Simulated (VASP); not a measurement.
# PdS2 (R3m) in VASP: notebook

Aim: see how the results for PdS2 move with the level of theory and the settings. Levels: r2SCAN, PBE. Tasks: single point.

Everything below comes from runs of VASP 6.6.1. Logs are shortened: lines on timing, memory, paths and dates and some standing lists are left out, and cuts for length are marked.

### 1 The cell of the first run

It takes space group R3m (No. 160, trigonal). Conventional cell: a = 3.445 Å, b = 3.445 Å, c = 14.678 Å, α = 90.00°, β = 90.00°, γ = 120.00°. Within 3.2 Å of Pd (site symmetry 3m) lie 6 S at 2.44 to 2.48 Å. S (site symmetry 3m) has 3 Pd at 2.48 Å and 4 S at 2.82 to 2.89 Å within 3.3 Å. Within 3.2 Å of S (site symmetry 3m) lie 3 Pd at 2.44 Å and 4 S at 2.82 to 2.89 Å.

### 2 Single point, r2SCAN

Input file POSCAR:

```
PdS2
1.0
    1.7223704982      0.9944110708      4.8926904123
   -1.7223704982      0.9944110708      4.8926904123
    0.0000000000     -1.9888221416      4.8926904123
Pd S
1 2
Direct
   -0.0018610676     -0.0018610676     -0.0018610676
    0.4327826042      0.4327826042      0.4327826042
    0.2357451299      0.2357451299      0.2357451299
```

Input file INCAR.step1:

```
ALGO     = Normal         # electronic algorithm
EDIFF    = 1E-5           # SCF threshold, eV
ENCUT    = 550            # plane-wave cutoff, eV
GGA      = PE             # functional
GGA_COMPAT= False        
ISMEAR   = -1             # smearing method
LASPH    = True           # aspherical terms in the spheres
LCHARG   = False          # write CHGCAR
LREAL    = False          # projectors in reciprocal space
LWAVE    = True           # write WAVECAR
NBANDS   = 18             # bands
NELM     = 120            # most SCF steps
PREC     = Accurate       # precision mode
SIGMA    = 0.02           # smearing width, eV
```

Input file INCAR.step2:

```
ALGO     = Normal         # electronic algorithm
EDIFF    = 1E-6           # SCF threshold, eV
ENCUT    = 550            # plane-wave cutoff, eV
GGA_COMPAT= False        
ISIF     = 2              # what is computed and relaxed
ISMEAR   = -1             # smearing method
ISTART   = 1            
LASPH    = True           # aspherical terms in the spheres
LCHARG   = False          # write CHGCAR
LMIXTAU  = True         
LREAL    = False          # projectors in reciprocal space
LWAVE    = False          # write WAVECAR
METAGGA  = R2SCAN         # meta-GGA
NBANDS   = 18             # bands
NELM     = 120            # most SCF steps
PREC     = Accurate       # precision mode
SIGMA    = 0.02           # smearing width, eV
```

Input file KPOINTS:

```
k-points
0
Gamma
  6 6 6
```

Potentials or basis: VASP PAW PBE potentials, release 64 (Pd, S).

On the command line:

```bash
cat potpaw_PBE.64/Pd/POTCAR potpaw_PBE.64/S/POTCAR > POTCAR
cp INCAR.step1 INCAR
mpirun -np 1 vasp_std > vasp.out
cp INCAR.step2 INCAR
mpirun -np 1 vasp_std > vasp.out
```

OUTCAR:

```text
EDIFF = 1E-6
   ENCUT = 550
   ISIF = 2
   ISMEAR = -1
   ISTART = 1
   LASPH = True
   LREAL = False
   METAGGA = R2SCAN
   NELM = 120
   PREC = Accurate

 ion  position               nearest neighbor table
   1  0.998  0.998  0.998-   3 2.44   3 2.44   3 2.44   2 2.48   2 2.48   2 2.48
   2  0.433  0.433  0.433-   1 2.48   1 2.48   1 2.48
   3  0.236  0.236  0.236-   1 2.44   1 2.44   1 2.44

  LATTYP: Found a trigonal (rhomboedric) cell.
 ALAT       =     5.2814612544
 COS(alpha) =     0.7872963436

  Lattice vectors:

 A1 = (   1.7223704982,   0.9944110708,   4.8926904123)
 A2 = (  -1.7223704982,   0.9944110708,   4.8926904123)
 A3 = (   0.0000000000,  -1.9888221416,   4.8926904123)

Analysis of symmetry for initial positions (statically):
=====================================================================
 Subroutine PRICEL returns:
 Original cell was already a primitive cell.

 Routine SETGRP: Setting up the symmetry group for a
 trigonal (rhombohedral) supercell.

 Subroutine GETGRP returns: Found  6 space group operations
 (whereof  6 operations were pure point group operations)
 out of a pool of 12 trial point group operations.

The static configuration has the point symmetry C_3v.

Analysis of symmetry for dynamics (positions and initial velocities):
=====================================================================
 Subroutine PRICEL returns:
 Original cell was already a primitive cell.

 Routine SETGRP: Setting up the symmetry group for a
 trigonal (rhombohedral) supercell.

 Subroutine GETGRP returns: Found  6 space group operations
 (whereof  6 operations were pure point group operations)
 out of a pool of 12 trial point group operations.

The dynamic configuration has the point symmetry C_3v.

 Subroutine INISYM returns: Found  6 space group operations
 (whereof  6 operations are pure point group operations),
 and found     1 'primitive' translations

----------------------------------------------------------------------------------------

                                     Primitive cell

  volume of cell :      50.2796

  direct lattice vectors                    reciprocal lattice vectors
     1.722370498  0.994411071  4.892690412     0.290297587  0.167603390  0.068128842
    -1.722370498  0.994411071  4.892690412    -0.290297587  0.167603390  0.068128842
[... 85 lines left out ...]
   ENCUT  =  550.0 eV  40.42 Ry    6.36 a.u.  10.10 10.10 10.10*2*pi/ulx,y,z
   NELM   =    120;   NELMIN=  2; NELMDL=  0     # of ELM steps
   EDIFF  = 0.1E-05   stopping-criterion for ELM
   LREAL  =      F    real-space projection
   EDIFFG = 0.1E-04   stopping-criterion for IOM
   NSW    =      0    number of steps for IOM
   IBRION =     -1    ionic relax: 0-MD 1-quasi-New 2-CG
   NFREE  =      0    steps in history (QN), initial steepest desc. (CG)
   ISIF   =      2    stress and relaxation
   ISYM   =      2    0-nonsym 1-usesym 2-fastsym
   POTIM  = 0.5000    time-step for ionic-motion
   TEBEG  =    0.0;   TEEND  =   0.0 temperature during run
   PSTRESS=    0.0 pullay stress
   NELECT =      22.0000    total number of electrons
   NUPDOWN=      -1.0000    fix difference up-down
   EMIN   =  10.00;   EMAX   =-10.00  energy-range for DOS
   EFERMI =   0.00;   METHOD = LEGACY
   ISMEAR =    -1;   SIGMA  =   0.02  broadening in eV -4-tet -1-fermi 0-gaus
   EFERMI_NEDOS =   21; number of points for ismear=-14 and -15
   IALGO  =     38    algorithm
   IMIX   =      4    mixing-type and parameters
     AMIX     =   0.40;   BMIX     =  1.00
     AMIX_MAG =   1.60;   BMIX_MAG =  1.00
  volume/ion in A,a.u.               =      16.76       113.10
  Fermi-wavevector in a.u.,A,eV,Ry     =   1.242850  2.348645 21.016579  1.544675
  Thomas-Fermi vector in A             =   2.377186
   LORBIT       =      0    0 simple, 1 ext, 2 COOP (PROOUT), +10 PAW based schemes
   METAGGA = R2SCAN    functional components
   LHFCALC =     F    Hartree Fock is set to
   AEXX    =    0.0000 exact exchange contribution
   IVDW    =     0    specifies the selected vdW correction
   LEPSILON=     F    determine dielectric tensor
   LRPA    =     F    only Hartree local field effects (RPA)
 non-spin polarized calculation
  energy-cutoff  :      550.00
  volume of cell :       50.28
 maximum number of plane-waves:      1506
   NGX = 21   NGY = 21   NGZ = 21

 number of electron      21.9999998 magnetization

 Free energy of the ion-electron system (eV)
  ---------------------------------------------------
  ext. energy  EPLUGINS =         0.00000000
  ---------------------------------------------------
  free energy    TOTEN  =       -38.48657289 eV

  energy without entropy =      -38.48467262  energy(sigma->0) =      -38.48562275

 E-fermi :   7.3308     XC(G=0): -11.8671

 val. band max:        7.2928508801   @ k =   0.5000   0.3333   0.3333
 cond. band min:       7.3544620947   @ k =   0.3333  -0.0000  -0.0000
 fundamental gap:      0.0616112146
 Fermi energy:         7.3308160674

 k-point     1 :       0.0000    0.0000    0.0000
  band No.  band energies     occupation
      1      -8.6853      2.00000
      2      -5.1413      2.00000
      3      -0.1316      2.00000
      4       2.5371      2.00000
      5       2.5371      2.00000
      6       3.0858      2.00000
[... 481 lines left out ...]
      5       2.4364      2.00000
      6       2.7905      2.00000
[... 10 lines left out ...]
     17      17.1058      0.00000
     18      18.4925      0.00000

 [... further k-points ...]

------------------------ aborting loop because EDIFF is reached ----------------------------------------

  FORCE on cell =-STRESS in cart. coord.  units (eV):
  Direction    XX          YY          ZZ          XY          YZ          ZX
  --------------------------------------------------------------------------------------
  -------------------------------------------------------------------------------------
  Total        0.6191364      0.6191364      0.1279641      0.0000000      0.0000000      0.0000000
  in kB       19.7290149     19.7290149      4.0776247      0.0000000      0.0000000      0.0000000
  external PRESSURE =      14.5118849 kB  Pullay stress =       0.0000000 kB

 VOLUME and BASIS-vectors are now :
 -----------------------------------------------------------------------------
  energy-cutoff  :      550.00
  volume of cell :       50.28
      direct lattice vectors                 reciprocal lattice vectors
     1.722370498  0.994411071  4.892690412     0.290297587  0.167603390  0.068128842
    -1.722370498  0.994411071  4.892690412    -0.290297587  0.167603390  0.068128842
     0.000000000 -1.988822142  4.892690412     0.000000000 -0.335206780  0.068128842

 POSITION                                       TOTAL-FORCE (eV/Angst)
 -----------------------------------------------------------------------------------
      0.00000      0.00000     14.65075         0.000000      0.000000      0.058331
      0.00000      0.00000      6.35241         0.000000     -0.000000     -0.232089
      0.00000      0.00000      3.46028         0.000000     -0.000000      0.173757
 -----------------------------------------------------------------------------------
    total drift:                                0.000000      0.000000      0.000435

  FREE ENERGIE OF THE ION-ELECTRON SYSTEM (eV)
  ---------------------------------------------------
  free  energy   TOTEN  =       -38.4865728854 eV

  energy  without entropy=      -38.4846726161  energy(sigma->0) =      -38.48562275
```

OUTCAR.step1:

```text
EDIFF = 1E-5
   ENCUT = 550
   GGA = PE
   ISMEAR = -1
   LASPH = True
   LREAL = False
[... 727 lines left out ...]
      0.00000      0.00000     14.65075         0.000000      0.000000      0.104141
      0.00000      0.00000      6.35241         0.000000     -0.000000     -0.093019
      0.00000      0.00000      3.46028         0.000000      0.000000     -0.011122
 -----------------------------------------------------------------------------------
    total drift:                                0.000000      0.000000      0.000279

  FREE ENERGIE OF THE ION-ELECTRON SYSTEM (eV)
  ---------------------------------------------------
  free  energy   TOTEN  =       -12.9183865673 eV

  energy  without entropy=      -12.9163840222  energy(sigma->0) =      -12.91738529
```

OSZICAR.step1:

```text
N       E                     dE             d eps       ncg     rms          rms(c)
DAV:   1     0.120878820180E+03    0.12088E+03   -0.10690E+04  1152   0.115E+03
DAV:   2    -0.762839922857E+01   -0.12851E+03   -0.12455E+03  1406   0.234E+02
DAV:   3    -0.135031520139E+02   -0.58748E+01   -0.58165E+01  1392   0.509E+01
DAV:   4    -0.135673446325E+02   -0.64193E-01   -0.64163E-01  1526   0.604E+00
DAV:   5    -0.135683084432E+02   -0.96381E-03   -0.96375E-03  1382   0.705E-01    0.159E+01
DAV:   6    -0.134740404322E+02    0.94268E-01   -0.70221E+00  1210   0.259E+01    0.122E+01
DAV:   7    -0.129315521915E+02    0.54249E+00   -0.19319E+00  1184   0.167E+01    0.605E+00
DAV:   8    -0.129305742084E+02    0.97798E-03   -0.17193E-01  1350   0.234E+00    0.151E+00
DAV:   9    -0.129192973431E+02    0.11277E-01   -0.41131E-02  1338   0.156E+00    0.545E-01
DAV:  10    -0.129183250885E+02    0.97225E-03   -0.73624E-03  1300   0.681E-01    0.147E-01
DAV:  11    -0.129183724162E+02   -0.47328E-04   -0.95578E-04  1292   0.226E-01    0.526E-02
DAV:  12    -0.129183834060E+02   -0.10990E-04   -0.71205E-05  1422   0.694E-02    0.256E-02
DAV:  13    -0.129183865673E+02   -0.31613E-05   -0.11815E-05   858   0.275E-02
   1 F= -.12918387E+02 E0= -.12917385E+02  d E =-.200255E-02
```

It took 4.1 min on 1 thread of Intel Xeon 8481C, shared host; peak memory 0.27 GiB.

Results:

* Free energy: -38.4866 eV
* Pressure: 1.5 GPa
* Largest force: 0.232 eV/Å
* Band gap on the k mesh: zero (bands 11 and 12 overlap by 1.04 eV)

Forces on the atoms (eV/Å):
```
Pd   0.000  0.000  0.058
S    0.000  0.000 -0.232
S    0.000  0.000  0.174
```

Levels at points of the mesh, in eV from the Fermi level:
```
           k point  band 7  band 8  band 9  band 10  band 11  band 12  band 13  band 14  band 15  band 16
(0.00, 0.00, 0.00)   -4.25   -2.66   -0.36    -0.36     0.98     0.98     1.03     5.15     7.64     9.40
(0.50, 0.00, 0.00)   -3.20   -2.93   -2.01    -1.65    -0.97    -0.06     1.41     4.79     7.02     7.59
(0.50, 0.50, 0.00)   -3.78   -3.30   -2.24    -2.13    -1.61     0.50     1.97     5.97     8.16     8.47
(0.50, 0.50, 0.50)   -4.12   -2.90   -1.30    -0.15    -0.15     0.81     0.81     5.45     8.57     8.57
```

Caveat: the PAW data sets were made with another functional, which shifts forces and pressure a little.

### 3 Single point, PBE

Input file INCAR:

```
SYSTEM = PdS2
PREC     = Accurate       ! precision mode
ENCUT    = 500            ! plane-wave cutoff, eV
EDIFF    = 1E-6           ! SCF threshold, eV
ISMEAR   = -1             ! smearing method
SIGMA    = 0.02           ! smearing width, eV
LREAL    = .FALSE.        ! projectors in reciprocal space
LASPH    = .TRUE.         ! aspherical terms in the spheres
NELM     = 120            ! most SCF steps
ALGO     = Normal         ! electronic algorithm
ISIF     = 2              ! what is computed and relaxed
LWAVE    = .FALSE.        ! write WAVECAR
LCHARG   = .FALSE.        ! write CHGCAR
GGA      = PE             ! functional
NBANDS   = 18             ! bands
GGA_COMPAT= .FALSE.
```

Input file KPOINTS:

```
Automatic mesh
0
G
  6 6 6
  0 0 0
```

POSCAR is that of step 2.

Potentials or basis: VASP PAW PBE potentials, release 64 (Pd, S).

On the command line:

```bash
cat potpaw_PBE.64/Pd/POTCAR potpaw_PBE.64/S/POTCAR > POTCAR
mpirun -np 1 vasp_std > vasp.out
```

Wall time 32 s (1 thread of Intel Xeon 8481C, shared host); peak memory 0.24 GiB.

Results (log left out):

```
Free energy            : -12.9184 eV
Pressure               : 2.8 GPa
Largest force          : 0.104 eV/Å
Band gap on the k mesh : zero (bands 11 and 12 overlap by 0.99 eV)
```

Forces on the atoms (eV/Å):
```
Pd   0.000  0.000  0.104
S    0.000  0.000 -0.091
S    0.000  0.000 -0.013
```

Stress tensor (GPa, compression positive):
```
3.46 0.00 0.00
0.00 3.46 0.00
0.00 0.00 1.35
```

Levels at points of the mesh, in eV from the Fermi level:
```
           k point  band 7  band 8  band 9  band 10  band 11  band 12  band 13  band 14  band 15  band 16
(0.00, 0.00, 0.00)   -4.06   -2.47   -0.32    -0.32     0.94     0.98     0.98     4.59     7.04     8.92
(0.50, 0.00, 0.00)   -3.00   -2.75   -1.90    -1.59    -0.89    -0.05     1.32     4.42     6.54     7.10
(0.50, 0.50, 0.00)   -3.57   -3.13   -2.13    -1.99    -1.55     0.43     1.90     5.57     7.65     8.02
(0.50, 0.50, 0.50)   -3.96   -2.76   -1.31    -0.09    -0.09     0.80     0.80     4.99     7.98     8.10
```

The gap in the log of VASP goes by the Fermi energy; the results here count the filled bands.